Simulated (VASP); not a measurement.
Here is the system:

```
VBr2
1.0
    3.70429     0.00000     0.00000
   -1.85215     3.20801     0.00000
    0.00000     0.00000     5.81632
V Br
1 2
Cartesian
  0.00000   0.00000   0.00000
  0.00000   2.13867   1.40873
  1.85215   1.06934   4.40759
```

The numbers are results of LDA (Ceperley-Alder, Perdew-Zunger), VASP's LDA PAW potentials (set 64) (plane waves; VASP), not measurements. Settings: 400 eV cut-off, Gaussian smearing of 0.050 eV, potentials V_sv Br.

The run has a spin-polarised start. With one V per cell the order is ferromagnetic, with 3 μB per cell. Other spin orders were not tried in this run.

Problem. Give the spin-up energies of bands 7 to 17 at the high-symmetry points, in eV from the valence-band maximum.

Solution. 
```
band      Γ      M      K      A      L      H
----  -----  -----  -----  -----  -----  -----
7     -7.08  -7.03  -6.50  -5.89  -7.17  -6.37
8     -4.83  -5.90  -5.93  -4.76  -6.56  -6.37
9     -4.83  -5.00  -5.93  -4.76  -4.81  -6.13
10    -3.08  -4.73  -4.81  -4.68  -4.58  -5.30
11    -3.08  -4.57  -4.81  -3.24  -4.24  -4.21
12    -2.73  -4.52  -4.74  -3.24  -3.90  -4.21
13    -0.84  -1.15  -0.60  -0.86  -1.18  -0.54
14    -0.84  -0.17  -0.11  -0.86  -0.17  -0.22
15    -0.49  -0.09  -0.11  -0.41  -0.09  -0.22
16     1.27   1.43   1.00   1.48   1.26   1.43
17     1.27   1.54   1.00   1.48   1.62   1.43
```

Problem. Give the spin-down energies of bands 7 to 17 at the high-symmetry points, in eV from the valence-band maximum.

Solution. 
| band | Γ | M | K | A | L | H |
|---|---|---|---|---|---|---|
| 7 | -6.82 | -6.73 | -6.22 | -5.56 | -6.87 | -6.14 |
| 8 | -4.46 | -5.70 | -5.67 | -4.63 | -6.38 | -6.14 |
| 9 | -4.46 | -4.89 | -5.67 | -4.37 | -4.50 | -5.83 |
| 10 | -3.01 | -4.43 | -4.61 | -4.37 | -4.29 | -5.14 |
| 11 | -3.01 | -4.38 | -4.61 | -3.17 | -4.09 | -3.94 |
| 12 | -2.67 | -4.23 | -4.57 | -3.17 | -3.77 | -3.94 |
| 13 | 1.15 | 0.47 | 1.43 | 1.12 | 0.56 | 1.61 |
| 14 | 1.15 | 2.07 | 1.92 | 1.12 | 2.02 | 1.84 |
| 15 | 1.50 | 2.11 | 1.92 | 1.48 | 2.15 | 1.84 |
| 16 | 2.51 | 2.86 | 2.41 | 2.73 | 2.67 | 2.76 |
| 17 | 2.51 | 2.91 | 2.41 | 2.73 | 3.01 | 2.76 |

The gap is indirect, 0.47 eV, from the valence maximum at H-A at 0.56 to the conduction minimum at M.

The structure comes from a computed database's VBr2 entry (P-3m1); how it stands against other phases isn't given here. It was relaxed first, which changed the volume by -15 %.
